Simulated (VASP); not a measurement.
These are LDA (Ceperley-Alder, Perdew-Zunger), VASP's LDA PAW potentials (set 64) (plane waves; VASP 6.6.1) values and carry that method's errors.

VASP input:

**INCAR**
```
SIGMA=0.1   ! width (eV)
ENCUT=400   ! plane-wave cut-off (eV)
LCHARG=.FALSE.
NELM=100   ! most electronic steps
LASPH=.TRUE.   ! aspherical one-centre terms
LMAXMIX=4   ! l cut-off of mixed one-centre charges
EDIFFG=-0.03   ! ionic stop
PREC=Normal
LWAVE=.TRUE.
NSW=50
SYSTEM=TiSe2 monolayer
EDIFF=1E-5   ! SCF stop (eV)
ISMEAR=1   ! Methfessel-Paxton
ISIF=4   ! ions and shape, fixed volume
NELMIN=4
ALGO=Normal
LREAL=.FALSE.   ! projection in real space or not
IBRION=2   ! conjugate gradients
```

POSCAR:
```
TiSe2 monolayer
1.0
  3.4445139151   0.0000000000   0.0000000000
 -1.7222569576   2.9830366191   0.0000000000
  0.0000000000   0.0000000000  18.3960527952
Se Ti
2 1
Cart
  1.7222586798   0.9943445454   7.7192596937
 -0.0000017223   1.9886920737  10.6767931015
  0.0000000000   0.0000000000   9.1980263976
```

File KPOINTS:
```
Automatic mesh
0
Gamma
18 18 1
0 0 0
```

POTCAR, in this order: Se Ti_sv (LDA.64 set). Program: vasp_std.

What VASP printed:

**OSZICAR**
```
       N       E                     dE             d eps       ncg     rms          rms(c)
DAV:   1     0.156841471080E+03    0.15684E+03   -0.10480E+04  1464   0.102E+03
DAV:   2    -0.231279182534E+01   -0.15915E+03   -0.15683E+03  1528   0.267E+02
DAV:   3    -0.219505011371E+02   -0.19638E+02   -0.19492E+02  2104   0.868E+01
DAV:   4    -0.227901139265E+02   -0.83961E+00   -0.83917E+00  1624   0.170E+01
DAV:   5    -0.228412404453E+02   -0.51127E-01   -0.51125E-01  1864   0.322E+00    0.133E+01
DAV:   6    -0.213089697691E+02    0.15323E+01   -0.36402E+01  1576   0.478E+01    0.980E+00
DAV:   7    -0.205268546613E+02    0.78212E+00   -0.24511E+01  1696   0.361E+01    0.561E+00
DAV:   8    -0.201061370474E+02    0.42072E+00   -0.41023E+00  1432   0.160E+01    0.144E+00
DAV:   9    -0.200883930866E+02    0.17744E-01   -0.13927E-01  1408   0.341E+00    0.684E-01
DAV:  10    -0.200839389012E+02    0.44542E-02   -0.31990E-02  1624   0.133E+00    0.218E-01
DAV:  11    -0.200839351433E+02    0.37579E-05   -0.21815E-03  1384   0.384E-01    0.134E-01
DAV:  12    -0.200837860620E+02    0.14908E-03   -0.18567E-03  1664   0.304E-01    0.305E-02
DAV:  13    -0.200841976465E+02   -0.41158E-03   -0.64391E-04  1184   0.127E-01    0.244E-02
DAV:  14    -0.200844777927E+02   -0.28015E-03   -0.20903E-04  1568   0.936E-02    0.257E-02
DAV:  15    -0.200846427071E+02   -0.16491E-03   -0.12305E-04  1344   0.795E-02    0.107E-02
DAV:  16    -0.200847057486E+02   -0.63041E-04   -0.19263E-05  1104   0.301E-02    0.426E-03
DAV:  17    -0.200847483914E+02   -0.42643E-04   -0.14327E-05  1176   0.155E-02    0.570E-03
DAV:  18    -0.200847794208E+02   -0.31029E-04   -0.29927E-06   864   0.127E-02    0.296E-03
DAV:  19    -0.200848149712E+02   -0.35550E-04   -0.51675E-06   944   0.153E-02    0.243E-03
DAV:  20    -0.200848229271E+02   -0.79559E-05   -0.53515E-07   632   0.600E-03
   1 F= -.20084823E+02 E0= -.20084868E+02  d E =-.200848E+02
       N       E                     dE             d eps       ncg     rms          rms(c)
DAV:   1    -0.201492573244E+02   -0.64442E-01   -0.27447E+00  1184   0.163E+01    0.113E+00
DAV:   2    -0.201408274746E+02    0.84298E-02   -0.33346E-01  1344   0.388E+00    0.842E-01
DAV:   3    -0.201315606777E+02    0.92668E-02   -0.14084E-01  1464   0.285E+00    0.554E-01
DAV:   4    -0.201261078828E+02    0.54528E-02   -0.13664E-02  1464   0.897E-01    0.176E-01
DAV:   5    -0.201253238819E+02    0.78400E-03   -0.25167E-03  1800   0.312E-01    0.512E-02
DAV:   6    -0.201253222615E+02    0.16204E-05   -0.10343E-04  1288   0.930E-02    0.284E-02
DAV:   7    -0.201253905564E+02   -0.68295E-04   -0.81221E-05  1304   0.464E-02    0.101E-02
DAV:   8    -0.201255022406E+02   -0.11168E-03   -0.26554E-05  1104   0.265E-02    0.873E-03
DAV:   9    -0.201256347593E+02   -0.13252E-03   -0.33212E-05  1216   0.227E-02    0.369E-03
DAV:  10    -0.201256750341E+02   -0.40275E-04   -0.47451E-06  1000   0.116E-02    0.363E-03
DAV:  11    -0.201257029576E+02   -0.27923E-04   -0.31174E-06   960   0.795E-03    0.168E-03
DAV:  12    -0.201257048961E+02   -0.19385E-05   -0.55706E-07   792   0.364E-03
   2 F= -.20125705E+02 E0= -.20126177E+02  d E =-.408820E-01
       N       E                     dE             d eps       ncg     rms          rms(c)
DAV:   1    -0.201300181248E+02   -0.43152E-02   -0.23493E-01  1184   0.476E+00    0.324E-01
DAV:   2    -0.201292673305E+02    0.75079E-03   -0.24571E-02  1304   0.105E+00    0.228E-01
DAV:   3    -0.201286586769E+02    0.60865E-03   -0.11319E-02  1480   0.802E-01    0.168E-01
DAV:   4    -0.201281487666E+02    0.50991E-03   -0.14217E-03  1488   0.292E-01    0.513E-02
DAV:   5    -0.201280769343E+02    0.71832E-04   -0.22345E-04  1800   0.952E-02    0.151E-02
DAV:   6    -0.201280800980E+02   -0.31637E-05   -0.77038E-06   784   0.265E-02
   3 F= -.20128080E+02 E0= -.20128537E+02  d E =-.432572E-01
       N       E                     dE             d eps       ncg     rms          rms(c)
DAV:   1    -0.201281201849E+02   -0.43251E-04   -0.19580E-03  1184   0.433E-01    0.286E-02
DAV:   2    -0.201281157882E+02    0.43967E-05   -0.20600E-04  1272   0.959E-02    0.205E-02
DAV:   3    -0.201281154975E+02    0.29073E-06   -0.92780E-05  1104   0.739E-02    0.147E-02
DAV:   4    -0.201281179370E+02   -0.24396E-05   -0.11678E-05   648   0.274E-02
   4 F= -.20128118E+02 E0= -.20128564E+02  d E =-.432950E-01
       N       E                     dE             d eps       ncg     rms          rms(c)
DAV:   1    -0.201292640334E+02   -0.11485E-02   -0.41808E-02  1184   0.212E+00    0.176E-01
DAV:   2    -0.201289609498E+02    0.30308E-03   -0.75895E-03  1384   0.656E-01    0.147E-01
DAV:   3    -0.201286752040E+02    0.28575E-03   -0.30307E-03  1624   0.418E-01    0.615E-02
DAV:   4    -0.201285612821E+02    0.11392E-03   -0.47980E-04  1488   0.149E-01    0.206E-02
DAV:   5    -0.201285529246E+02    0.83574E-05   -0.35000E-05  1120   0.449E-02
   5 F= -.20128553E+02 E0= -.20129017E+02  d E =-.434988E-03
       N       E                     dE             d eps       ncg     rms          rms(c)
DAV:   1    -0.201359085413E+02   -0.73473E-02   -0.37108E-01  1184   0.634E+00    0.525E-01
DAV:   2    -0.201327023215E+02    0.32062E-02   -0.66986E-02  1384   0.195E+00    0.439E-01
DAV:   3    -0.201301363264E+02    0.25660E-02   -0.27317E-02  1616   0.125E+00    0.185E-01
DAV:   4    -0.201289449679E+02    0.11914E-02   -0.44555E-03  1480   0.448E-01    0.618E-02
DAV:   5    -0.201289701306E+02   -0.25163E-04   -0.31303E-04  1408   0.134E-01    0.169E-02
DAV:   6    -0.201290263700E+02   -0.56239E-04   -0.19707E-05  1080   0.298E-02    0.979E-03
DAV:   7    -0.201291377788E+02   -0.11141E-03   -0.29587E-05  1144   0.263E-02    0.465E-03
DAV:   8    -0.201292198120E+02   -0.82033E-04   -0.18834E-05  1200   0.224E-02    0.339E-03
DAV:   9    -0.201292725265E+02   -0.52715E-04   -0.12924E-05  1104   0.131E-02    0.148E-03
DAV:  10    -0.201292852287E+02   -0.12702E-04   -0.27787E-06   928   0.703E-03    0.101E-03
DAV:  11    -0.201292919343E+02   -0.67056E-05   -0.16879E-06   920   0.500E-03
   6 F= -.20129292E+02 E0= -.20129780E+02  d E =-.117400E-02
```

**OUTCAR**
```
------------------------ aborting loop because EDIFF is reached ----------------------------------------
  FORCE on cell =-STRESS in cart. coord.  units (eV):
  Direction    XX          YY          ZZ          XY          YZ          ZX
  --------------------------------------------------------------------------------------
  Total       -0.0281498     -0.0281498     -0.0516491      0.0000000      0.0000000     -0.0000000
  in kB       -0.2386027     -0.2386027     -0.4377866      0.0000000      0.0000000     -0.0000000
  external PRESSURE =      -0.3049974 kB  Pullay stress =       0.0000000 kB
  volume of cell :      189.02
      direct lattice vectors                 reciprocal lattice vectors
     3.428806273 -0.000000000 -0.000000000     0.291646690  0.168382291  0.000000000
    -1.714403137  2.969433406  0.000000000     0.000000000  0.336764582 -0.000000000
    -0.000000000  0.000000000 18.564986476     0.000000000 -0.000000000  0.053864839
  FREE ENERGIE OF THE ION-ELECTRON SYSTEM (eV)
  ---------------------------------------------------
  free  energy   TOTEN  =       -20.1292919343 eV

  energy  without entropy=      -20.1307546962  energy(sigma->0) =      -20.12977952

 reached required accuracy - stopping structural energy minimisation
```
(Selected blocks of OUTCAR.)

**CONTCAR**
```
TiSe2 monolayer
   1.00000000000000
     3.4288062733854865   -0.0000000000018893   -0.0000000000000000
    -1.7144031367441515    2.9694334062962557    0.0000000000000000
    -0.0000000000000001    0.0000000000000000   18.5649864759733418
  Se              Ti
     2     1
Direct
     0.6666669999999968    0.3333330000000032    0.4167592053443086
     0.3333330000000032    0.6666669999999968    0.5832407946556915
     0.0000000000000000    0.0000000000000000    0.5000000000000000
```

OUTCAR:
```
 val. band max:       -2.0375957980   @ k =   0.3889   0.0000   0.0000

 cond. band min:      -1.9467613776   @ k =   0.3333   0.0000   0.0000


 Fermi energy:        -1.9996019143

 k-point     1 :       0.0000    0.0000    0.0000
  band No.  band energies     occupation
      1     -58.6900      2.00000
      2     -35.3452      2.00000
      3     -35.2979      2.00000
      4     -35.2979      2.00000
      5     -15.9279      2.00000
      6     -14.9493      2.00000
      7      -6.7579      2.00000
      8      -4.1158      2.00000
      9      -4.1158      2.00000
     10      -3.5948      2.00000
     11      -1.4671     -0.00000
     12      -1.4671     -0.00000
     13      -1.2396     -0.00000
     14      -1.2396     -0.00000
     15      -1.2287     -0.00000
     16       1.8604      0.00000

 k-point     2 :       0.0556    0.0000    0.0000
  band No.  band energies     occupation
      1     -58.6894      2.00000
      2     -35.3444      2.00000
      3     -35.3019      2.00000
      4     -35.2988      2.00000
      5     -15.8905      2.00000
      6     -14.9310      2.00000
      7      -6.7120      2.00000
      8      -4.3467      2.00000
      9      -4.1049      2.00000
     10      -3.4043      2.00000
     11      -1.9074     -0.02991
     12      -1.7521     -0.00259
     13      -1.3366     -0.00000
     14      -0.9750     -0.00000
     15      -0.9268     -0.00000
     16       1.6340      0.00000

 k-point     3 :       0.1111    0.0000    0.0000
  band No.  band energies     occupation
      1     -58.6883      2.00000
      2     -35.3418      2.00000
      3     -35.3133      2.00000
      4     -35.3013      2.00000
      5     -15.7808      2.00000
      6     -14.8775      2.00000
      7      -6.5775      2.00000
      8      -4.7347      2.00000
      9      -4.0771      2.00000
     10      -3.1547      2.00000
     11      -2.6685      2.00000
     12      -2.1127      2.06786
     13      -1.3948     -0.00000
...
```

The cell is a sheet with vacuum, built from TiSe2 (1T layered).
